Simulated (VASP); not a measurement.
Bi2Te3 (relaxed from the layer:Bi2Te3 structure): the band gap from VASP (plane waves, PAW) at several levels of theory. Gaps are without spin-orbit coupling. Each level names its cell: its own relaxed one, PBE's, or the starting one. A gap is the smallest over the k-mesh and a band path; hybrids may have named points in place of the path, and GW has the mesh alone.  The cell holds a wide vacuum, so values per volume refer to the whole cell.

| level | band gap (eV) |
|---|---|
| PBEsol (its own relaxed cell) | 0.95 |
| HSE06 (PBE's relaxed cell, a = 4.424 Å) | 1.39 |

The cell of the PBEsol (its own relaxed cell) run:

```
CELL_PARAMETERS angstrom
      4.34696     0.00000     0.00000
     -2.17348     3.76458     0.00000
      0.00000     0.00000    23.86776
ATOMIC_POSITIONS crystal
  Bi 0.33333 0.66667 0.41505
  Bi 0.00000 0.00000 0.58495
  Te 0.00000 0.00000 0.34286
  Te 0.66667 0.33333 0.50000
  Te 0.33333 0.66667 0.65714
```

Only levels that ran to the end are used. Left out are those held back, those with too coarse a band path, GW runs whose mesh misses a band edge, hybrids' fits of cells that aren't cubic and levels without matching references; a question may draw on a part of the rest.

The cell is a sheet or thin cut with vacuum, built from a generated structure.
